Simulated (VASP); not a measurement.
# A point defect in a supercell of CeO2

How easily does a point defect form in CeO2? The host is relaxed first, then a supercell is run with and without the defect. The start is a cell from a database of measured crystal structures.

Main program and level: VASP 6.6.1; PBEsol, DFT+U (Ce f 8 eV), spin-polarised from a ferromagnetic start (one magnetic atom a cell); plane waves and PAW (Ce, O), in the first sound run; inputs show where later runs differ.

### 1. The host crystal

It takes space group Fm-3m (No. 225, cubic). The conventional cell has a = 5.407 Å, b = 5.407 Å, c = 5.407 Å, α = 90.00°, β = 90.00°, γ = 90.00°. Nearest to Ce lie 8 O at 2.34 Å. O has 4 Ce at 2.34 Å nearest. Farther neighbours and most contacts between anions are not listed.

### 2. Relaxing the host crystal

The later steps need the crystal at this functional's own lattice; a raised cutoff keeps the stress reliable while the cell changes.

INCAR reads:

```
SYSTEM = CeO2
PREC = Accurate
ENCUT = 520
EDIFF = 1E-06
NELM = 120
ISMEAR = 0
SIGMA = 0.05
LREAL = .FALSE.
ALGO = Normal
GGA = PS
NBANDS = 20
ISPIN = 2
MAGMOM = 1 0 0
LDAU = .TRUE.
LDAUTYPE = 2
LDAUL = 3 -1
LDAUU = 8 0
LDAUJ = 0 0
LDAUPRINT = 1
LASPH = .TRUE.
LMAXMIX = 6
AMIX = 0.2
BMIX = 1E-04
AMIX_MAG = 0.8
BMIX_MAG = 1E-04
LORBIT = 11
LWAVE = .FALSE.
LCHARG = .FALSE.
KPAR = 4
IBRION = 2
NSW = 40
ISIF = 3
EDIFFG = -0.02
POTIM = 0.4
```

POSCAR reads:

```
CeO2
1.0
    0.0000000000      2.7036500000      2.7036500000
    2.7036500000      0.0000000000      2.7036500000
    2.7036500000      2.7036500000      0.0000000000
Ce O
1 2
Direct
    0.0000000000      0.0000000000      0.0000000000
    0.7500000000      0.7500000000      0.7500000000
    0.2500000000      0.2500000000      0.2500000000
```

KPOINTS reads:

```
Automatic mesh
0
Gamma
6 6 6
0 0 0
```

The projector-augmented-wave data sets are Ce and O (PBE family, release 64).

Launch:

```
mpirun -np 4 vasp_std
```

The log of the run:

```text
[banner, memory and clock lines left out]
running    4 mpi-ranks, on    1 nodes
 distrk:  each k-point on    1 cores,    4 groups
 distr:  one band on    1 cores,    1 groups

 POSCAR found type information on POSCAR CeO
 POSCAR found :  2 types and       3 ions
|                                                                             |
|               ----> ADVICE to this user running VASP <----                  |
|                                                                             |
|     You enforced a specific xc type in the INCAR file but a different       |
|     [... a line on the potential file left out ...]
|     I HOPE YOU KNOW WHAT YOU ARE DOING!                                     |
|                                                                             |

 LDA part: xc-table for (Slater+PW92), standard interpolation
 POSCAR, INCAR and KPOINTS ok, starting setup
 FFT: planning ... GRIDC
 FFT: planning ... GRID_SOFT
 FFT: planning ... GRID
 WAVECAR not read
 entering main loop
       N       E                     dE             d eps       ncg     rms          rms(c)
DAV:   1     0.249921577283E+03    0.24992E+03   -0.10844E+04  1352   0.152E+03
DAV:   2     0.853898923065E+01   -0.24138E+03   -0.20669E+03  1528   0.297E+02
DAV:   3    -0.302857416970E+02   -0.38825E+02   -0.35926E+02  1608   0.141E+02
DAV:   4    -0.314029012299E+02   -0.11172E+01   -0.11153E+01  2052   0.242E+01
DAV:   5    -0.314466055105E+02   -0.43704E-01   -0.43690E-01  1952   0.400E+00    0.250E+01
DAV:   6    -0.255780996545E+02    0.58685E+01   -0.12749E+01  2020   0.245E+01    0.179E+01
DAV:   7    -0.248143610405E+02    0.76374E+00   -0.84625E+00  1984   0.238E+01    0.735E+00
DAV:   8    -0.250749658010E+02   -0.26060E+00   -0.48583E+00  1884   0.249E+01    0.110E+01
DAV:   9    -0.246897077407E+02    0.38526E+00   -0.11524E+00  1980   0.123E+01    0.151E+00
DAV:  10    -0.247945336012E+02   -0.10483E+00   -0.96499E-01  1956   0.751E+00    0.364E+00
DAV:  11    -0.247255820850E+02    0.68952E-01   -0.10513E-01  1836   0.386E+00    0.192E+00
DAV:  12    -0.246903918927E+02    0.35190E-01   -0.76906E-02  1936   0.241E+00    0.784E-01
DAV:  13    -0.246897203145E+02    0.67158E-03   -0.67681E-03  1384   0.526E-01    0.776E-01
DAV:  14    -0.246845436661E+02    0.51766E-02   -0.14510E-02  1952   0.109E+00    0.307E-01
DAV:  15    -0.246841308193E+02    0.41285E-03   -0.29795E-03  2092   0.543E-01    0.630E-02
DAV:  16    -0.246841490844E+02   -0.18265E-04   -0.17414E-04  1632   0.854E-02    0.719E-02
DAV:  17    -0.246842104904E+02   -0.61406E-04   -0.89637E-05  1844   0.645E-02    0.114E-01
DAV:  18    -0.246842214707E+02   -0.10980E-04   -0.12314E-05  1892   0.332E-02    0.131E-01
DAV:  19    -0.246842223731E+02   -0.90237E-06   -0.45727E-06  1532   0.159E-02
   1 F= -.24684222E+02 E0= -.24684222E+02  d E =-.246842E+02  mag=     0.0000
 curvature:   0.00 expect dE= 0.000E+00 dE for cont linesearch  0.000E+00
 trial: gam= 0.00000 g(F)=  0.422E-46 g(S)=  0.147E+00 ort = 0.000E+00 (trialstep = 0.100E+01)
 search vector abs. value=  0.147E+00
 bond charge predicted
       N       E                     dE             d eps       ncg     rms          rms(c)
DAV:   1    -0.256510791125E+02   -0.96686E+00   -0.23655E+01  1468   0.393E+01    0.112E+01
DAV:   2    -0.250565083547E+02    0.59457E+00   -0.23696E+00  1908   0.165E+01    0.559E+00
DAV:   3    -0.247580720267E+02    0.29844E+00   -0.79178E-01  1712   0.536E+00    0.387E+00
DAV:   4    -0.246604664713E+02    0.97606E-01   -0.72038E-01  2136   0.535E+00    0.832E-01
DAV:   5    -0.246540496588E+02    0.64168E-02   -0.34234E-02  1836   0.120E+00    0.513E-01
DAV:   6    -0.246573536473E+02   -0.33040E-02   -0.27248E-02  2128   0.572E-01    0.441E-01
DAV:   7    -0.246573765615E+02   -0.22914E-04   -0.22613E-03  1480   0.517E-01    0.547E-01
DAV:   8    -0.246592946341E+02   -0.19181E-02   -0.11652E-02  1672   0.116E+00    0.154E-01
DAV:   9    -0.246592683855E+02    0.26249E-04   -0.11827E-03  2364   0.256E-01    0.307E-02
DAV:  10    -0.246592668678E+02    0.15177E-05   -0.63062E-05  1840   0.411E-02    0.169E-02
DAV:  11    -0.246592618924E+02    0.49754E-05   -0.29606E-05  2092   0.361E-02    0.638E-03
DAV:  12    -0.246592617385E+02    0.15392E-06   -0.17327E-06   976   0.976E-03
   2 F= -.24659262E+02 E0= -.24659262E+02  d E =0.249606E-01  mag=    -0.0000
 trial-energy change:    0.024961  1 .order    0.009739   -0.147470    0.166948
 step:   0.3994(harm=  0.4690)  dis= 0.00000  next Energy=   -24.712699 (dE=-0.285E-01)
 bond charge predicted
       N       E                     dE             d eps       ncg     rms          rms(c)
DAV:   1    -0.250366543478E+02   -0.37739E+00   -0.86542E+00  1448   0.246E+01    0.619E+00
DAV:   2    -0.248475322306E+02    0.18912E+00   -0.50770E-01  2016   0.530E+00    0.384E+00
DAV:   3    -0.247053618493E+02    0.14217E+00   -0.70530E-01  1784   0.649E+00    0.673E-01
DAV:   4    -0.247068691194E+02   -0.15073E-02   -0.45698E-02  1800   0.153E+00    0.242E-01
DAV:   5    -0.247070631366E+02   -0.19402E-03   -0.39088E-03  2304   0.347E-01    0.246E-01
DAV:   6    -0.247085568741E+02   -0.14937E-02   -0.63835E-03  2088   0.307E-01    0.228E-01
DAV:   7    -0.247088702537E+02   -0.31338E-03   -0.22147E-03  1800   0.485E-01    0.155E-01
DAV:   8    -0.247091698401E+02   -0.29959E-03   -0.10955E-03  1424   0.377E-01    0.168E-01
DAV:   9    -0.247089599412E+02    0.20990E-03   -0.92552E-04  2152   0.283E-01    0.330E-02
DAV:  10    -0.247089591288E+02    0.81244E-06   -0.37471E-05  1720   0.415E-02    0.199E-02
DAV:  11    -0.247089574527E+02    0.16761E-05   -0.84430E-06  2124   0.177E-02    0.544E-03
DAV:  12    -0.247089570471E+02    0.40561E-06   -0.62185E-07   688   0.630E-03
   3 F= -.24708957E+02 E0= -.24708957E+02  d E =-.247347E-01  mag=    -0.0000
 curvature:  -0.23 expect dE=-0.399E-05 dE for cont linesearch -0.399E-05
 trial: gam=-0.01072 g(F)=  0.129E-47 g(S)=  0.173E-04 ort = 0.160E-02 (trialstep = 0.880E+00)
 search vector abs. value=  0.213E-08
 reached required accuracy - stopping structural energy minimisation
```

Run time: 45 s. Hardware: 4 MPI ranks of AMD EPYC 9R14 (Zen 4), shared host; peak memory 0.68 GiB.

Lines that name or quote the potential files are left out of all logs, and their timing lines are given in words.

From OUTCAR (step 2):

```text
ion  position               nearest neighbor table
   1  0.000  0.000  0.000-   2 2.34   2 2.34   2 2.34   2 2.34   3 2.34   3 2.34   3 2.34   3 2.34

  LATTYP: Found a face centered cubic cell.
 ALAT       =     5.4073000000

 Subroutine GETGRP returns: Found 48 space group operations
 (whereof 48 operations were pure point group operations)

The static configuration has the point symmetry O_h .

 Found     16 irreducible k-points:

   k-points           NKPTS =     16   k-points in BZ     NKDIM =     16   number of bands    NBANDS=     20

   dimension x,y,z NGX =    28 NGY =   28 NGZ =   28
   dimension x,y,z NGXF=    56 NGYF=   56 NGZF=   56

   ENCUT  =  520.0 eV  38.22 Ry    6.18 a.u.   7.11  7.11  7.11*2*pi/ulx,y,z

   NELECT =      24.0000    total number of electrons

 k-points in reciprocal lattice and weights: Automatic mesh
   0.00000000  0.00000000  0.00000000       0.005
   0.16666667  0.00000000  0.00000000       0.037
   0.33333333  0.00000000  0.00000000       0.037
   0.50000000  0.00000000  0.00000000       0.019
   0.16666667  0.16666667  0.00000000       0.028
   0.33333333  0.16666667  0.00000000       0.111
   0.50000000  0.16666667  0.00000000       0.111
  -0.33333333  0.16666667  0.00000000       0.111
  -0.16666667  0.16666667  0.00000000       0.056
[...]
-0.33333333  0.33333333  0.16666667       0.111
  -0.33333333  0.50000000  0.16666667       0.056

atom =   1  type =  1  l = 3

 onsite density matrix

spin component  1

  0.0302  0.0000  0.0074  0.0000 -0.0000 -0.0000  0.0000
  0.0000  0.1194  0.0000  0.0000 -0.0000  0.0000 -0.0000
  0.0074  0.0000  0.0264  0.0000 -0.0000  0.0000 -0.0000
  0.0000  0.0000  0.0000  0.0359  0.0000  0.0000  0.0000
 -0.0000 -0.0000 -0.0000  0.0000  0.0264  0.0000 -0.0074
 -0.0000  0.0000  0.0000  0.0000  0.0000  0.0207 -0.0000
  0.0000 -0.0000 -0.0000  0.0000 -0.0074 -0.0000  0.0302

spin component  2

 occupancies and eigenvectors

  o =  0.0207  v =  0.0015 -0.0000 -0.0019 -0.0000  0.0001  1.0000  0.0001  0.0000  0.0000  0.0000  0.0000  0.0000  0.0000  0.0000      0.0000  0.0000  0.0000  0.0000  0.0000  0.0000  0.0000  0.0000  0.0000  0.0000  0.0000  0.0000  0.0000  0.0000
  o =  0.0207  v =  0.0292 -0.0000 -0.0377  0.0000 -0.7897 -0.0000 -0.6117  0.0000  0.0000  0.0000  0.0000  0.0000  0.0000  0.0000      0.0000  0.0000  0.0000  0.0000  0.0000  0.0000  0.0000  0.0000  0.0000  0.0000  0.0000  0.0000  0.0000  0.0000
  o =  0.0207  v =  0.6117 -0.0000 -0.7897  0.0000  0.0377 -0.0024  0.0292  0.0000  0.0000  0.0000  0.0000  0.0000  0.0000  0.0000      0.0000  0.0000  0.0000  0.0000  0.0000  0.0000  0.0000  0.0000  0.0000  0.0000  0.0000  0.0000  0.0000  0.0000
  o =  0.0207  v =  0.0000  0.0000  0.0000  0.0000  0.0000  0.0000  0.0000 -0.0016 -0.0000  0.0021  0.0000 -0.0010 -1.0000 -0.0008      0.0000  0.0000  0.0000  0.0000  0.0000  0.0000  0.0000  0.0000  0.0000  0.0000  0.0000  0.0000  0.0000  0.0000
  o =  0.0207  v =  0.0000  0.0000  0.0000  0.0000  0.0000  0.0000  0.0000  0.0509  0.0000 -0.0657  0.0000 -0.7878  0.0011 -0.6103      0.0000  0.0000  0.0000  0.0000  0.0000  0.0000  0.0000  0.0000  0.0000  0.0000  0.0000  0.0000  0.0000  0.0000
  o =  0.0207  v =  0.0000  0.0000  0.0000  0.0000  0.0000  0.0000  0.0000 -0.6103  0.0000  0.7878 -0.0000 -0.0657  0.0027 -0.0509      0.0000  0.0000  0.0000  0.0000  0.0000  0.0000  0.0000  0.0000  0.0000  0.0000  0.0000  0.0000  0.0000  0.0000
  o =  0.0359  v =  0.0136  0.0000  0.0106 -0.9998  0.0039 -0.0000 -0.0050  0.0000  0.0000  0.0000  0.0000  0.0000  0.0000  0.0000      0.0000  0.0000  0.0000  0.0000  0.0000  0.0000  0.0000  0.0000  0.0000  0.0000  0.0000  0.0000  0.0000  0.0000
  o =  0.0359  v =  0.7865 -0.0000  0.6092  0.0178  0.0610  0.0000 -0.0787  0.0000  0.0000  0.0000  0.0000  0.0000  0.0000  0.0000      0.0000  0.0000  0.0000  0.0000  0.0000  0.0000  0.0000  0.0000  0.0000  0.0000  0.0000  0.0000  0.0000  0.0000
  o =  0.0359  v =  0.0788 -0.0000  0.0610 -0.0046 -0.6093 -0.0000  0.7866  0.0000  0.0000  0.0000  0.0000  0.0000  0.0000  0.0000      0.0000  0.0000  0.0000  0.0000  0.0000  0.0000  0.0000  0.0000  0.0000  0.0000  0.0000  0.0000  0.0000  0.0000
  o =  0.0359  v =  0.0000  0.0000  0.0000  0.0000  0.0000  0.0000  0.0000  0.0108 -0.0000  0.0084 -0.9999 -0.0018 -0.0000  0.0024      0.0000  0.0000  0.0000  0.0000  0.0000  0.0000  0.0000  0.0000  0.0000  0.0000  0.0000  0.0000  0.0000  0.0000
  o =  0.0359  v =  0.0000  0.0000  0.0000  0.0000  0.0000  0.0000  0.0000 -0.7201  0.0000 -0.5578 -0.0112 -0.2526 -0.0000  0.3261      0.0000  0.0000  0.0000  0.0000  0.0000  0.0000  0.0000  0.0000  0.0000  0.0000  0.0000  0.0000  0.0000  0.0000
  o =  0.0359  v =  0.0000  0.0000  0.0000  0.0000  0.0000  0.0000  0.0000 -0.3260 -0.0000 -0.2525 -0.0084  0.5579  0.0000 -0.7202      0.0000  0.0000  0.0000  0.0000  0.0000  0.0000  0.0000  0.0000  0.0000  0.0000  0.0000  0.0000  0.0000  0.0000
  o =  0.1194  v =  0.0000  0.0000  0.0000  0.0000  0.0000  0.0000  0.0000  0.0000  1.0000  0.0000 -0.0000  0.0000  0.0000 -0.0000      0.0000  0.0000  0.0000  0.0000  0.0000  0.0000  0.0000  0.0000  0.0000  0.0000  0.0000  0.0000  0.0000  0.0000
  o =  0.1194  v = -0.0000 -1.0000  0.0000 -0.0000  0.0000 -0.0000 -0.0000  0.0000  0.0000  0.0000  0.0000  0.0000  0.0000  0.0000      0.0000  0.0000  0.0000  0.0000  0.0000  0.0000  0.0000  0.0000  0.0000  0.0000  0.0000  0.0000  0.0000  0.0000

 average (electrostatic) potential at core
       1 -79.5292       2 -67.6625       3 -67.6625

 E-fermi :   5.6014

 spin component 1
 k-point     1 :       0.0000    0.0000    0.0000
  band No.  band energies     occupation
    ...
      8       1.3575      1.00000
      9       1.3575      1.00000
     10       5.0339      1.00000
     11       5.0339      1.00000
     12       5.0339      1.00000
     13       8.2008      0.00000
     14       8.7398      0.00000
     15       8.7398      0.00000
     16       8.7398      0.00000
     17       9.0373      0.00000
    ...

 k-point     2 :       0.1667    0.0000    0.0000
  band No.  band energies     occupation
    ...
      8       1.6079      1.00000
      9       2.0416      1.00000
     10       4.6939      1.00000
     11       4.8497      1.00000
     12       4.8497      1.00000
     13       8.2243      0.00000
     14       8.6853      0.00000
     15       8.6853      0.00000
     16       8.7420      0.00000
     17       8.8635      0.00000
    ...

 k-point     3 :       0.3333    0.0000    0.0000
  band No.  band energies     occupation
    ...
      8       2.0589      1.00000
      9       3.3753      1.00000
     10       4.2299      1.00000
     11       4.6611      1.00000
     12       4.6611      1.00000
     13       8.2343      0.00000
     14       8.5817      0.00000
     15       8.5817      0.00000
     16       8.6024      0.00000
     17       8.7465      0.00000
    ...

 k-point     4 :       0.5000    0.0000    0.0000
  band No.  band energies     occupation
    ...
      8       2.2313      1.00000
      9       4.0368      1.00000
     10       4.0506      1.00000
     11       4.6897      1.00000
     12       4.6897      1.00000
     13       8.1037      0.00000
     14       8.5487      0.00000
     15       8.5487      0.00000
     16       8.6300      0.00000
     17       8.7487      0.00000
    ...

 k-point     5 :       0.1667    0.1667    0.0000
  band No.  band energies     occupation
    ...
      8       1.7883      1.00000
      9       2.1570      1.00000
     10       3.8167      1.00000
     11       5.1775      1.00000
     12       5.1775      1.00000
     13       8.2376      0.00000
     14       8.6392      0.00000
     15       8.7370      0.00000
     16       8.7370      0.00000
     17       8.7748      0.00000
    ...

 k-point     6 :       0.3333    0.1667    0.0000
  band No.  band energies     occupation
    ...
      8       2.2751      1.00000
      9       3.1348      1.00000
     10       3.3170      1.00000
     11       5.0545      1.00000
     12       5.0859      1.00000
     13       8.3031      0.00000
     14       8.5501      0.00000
     15       8.5901      0.00000
     16       8.7138      0.00000
     17       8.7192      0.00000
    ...

  Total        0.0211822      0.0211822      0.0211822      0.0000000     -0.0000000      0.0000000
  in kB        0.8332604      0.8332604      0.8332604      0.0000000     -0.0000000      0.0000000
  external PRESSURE =       0.8332604 kB  Pullay stress =       0.0000000 kB

  energy-cutoff  :      520.00
  volume of cell :       40.73
      direct lattice vectors                 reciprocal lattice vectors
    -0.000000000  2.730801606  2.730801606    -0.183096421  0.183096421  0.183096421
     2.730801606 -0.000000000  2.730801606     0.183096421 -0.183096421  0.183096421
     2.730801606  2.730801606  0.000000000     0.183096421  0.183096421 -0.183096421

 POSITION                                       TOTAL-FORCE (eV/Angst)
 -----------------------------------------------------------------------------------
      0.00000      0.00000      0.00000         0.000000     -0.000000      0.000000
      4.09620      4.09620      4.09620        -0.000000     -0.000000     -0.000000
      1.36540      1.36540      1.36540         0.000000      0.000000      0.000000
 -----------------------------------------------------------------------------------
    total drift:                                0.000000      0.000000      0.000000

  FREE ENERGIE OF THE ION-ELECTRON SYSTEM (eV)
  ---------------------------------------------------
  free  energy   TOTEN  =       -24.7089570471 eV

  energy  without entropy=      -24.7089570471  energy(sigma->0) =      -24.70895705

 reached required accuracy - stopping structural energy minimisation

 total charge
# of ion       s       p       d       f       tot
--------------------------------------------------
    1        2.001   5.809   0.998   0.569   9.377
    2        1.567   3.447   0.000   0.000   5.014
    3        1.567   3.447   0.000   0.000   5.014
--------------------------------------------------
tot          5.134  12.704   0.998   0.569  19.404

 magnetization (x)
# of ion       s       p       d       f       tot
--------------------------------------------------
    1        0.000  -0.000   0.000  -0.000   0.000
    2        0.000   0.000   0.000   0.000   0.000
    3        0.000   0.000   0.000   0.000   0.000
--------------------------------------------------
tot          0.000   0.000   0.000  -0.000   0.000

[... 2 further parts left out ...]
```

The moments of the start collapse, so the state is non-magnetic; other starts or orders were not tried. The gap is read on the k-mesh alone, so it is an upper bound where the band edges lie off the mesh. DFT+U on an f shell has many metastable occupations, and no search among them was made. The PAW data sets were made with PBE, which is usual practice but a small mismatch for other functionals. The run keeps the 48 symmetry operations of its start, so it cannot find a distortion of lower symmetry.

Step by step:

```csv
step,energy less that of the first step (eV),largest force (eV/Å),pressure (GPa),volume (Å³)
1,0.0000,0.0000,7.92,39.53
2,0.0250,0.0000,-8.33,42.58
3,-0.0247,0.0000,0.08,40.73
```

```csv
"conventional cell, symmetrised",before,after,change
a (Å),5.407,5.462,+1.0 %
b (Å),5.407,5.462,+1.0 %
c (Å),5.407,5.462,+1.0 %
volume (Å³/atom),13.18,13.58,+3.0 %
```

The relaxed structure:

```xyz
3
Lattice="0.0000 2.7308 2.7308 2.7308 0.0000 2.7308 2.7308 2.7308 0.0000" Properties=species:S:1:pos:R:3 pbc="T T T"
Ce    0.0000    0.0000    0.0000
O     4.0962    4.0962    4.0962
O     1.3654    1.3654    1.3654
```

Numbers from this step:

```yaml
electronic_cycles: 43
electrons: 24
free_energy_toten: -24.71 eV
fermi_energy: 5.601 eV
labelled_metallic_from_the_levels_on_this_mesh: no
gap_on_the_k_mesh: 2.791 eV
least_direct_gap_on_the_k_mesh: 2.961 eV
```

The spin moment in the PAW sphere vanishes on all atoms.

The run ended after 3 ionic steps, 0.025 eV below its first step, once forces and stress met EDIFFG = -0.02.

(Part 1 of 8 ends here.)

[Lines on the potential files, build, host, timing and source positions are cut from VASP's logs without a mark.]

[Logs are printed without paths, hosts, clocks, repeated set-up lines and the standing remarks that a program may print on its own settings, such as how far it seeks lower states.]

[Hosts, paths, dates, database ids (printed as entryN), source tags and the programs' standing remarks are cut or masked in the printed files.]

[In band tables of VASP the shares of atoms and orbitals are scaled to a sum of 1 inside the atoms' spheres.]

[Runs that stopped without an error message from VASP are left out.]
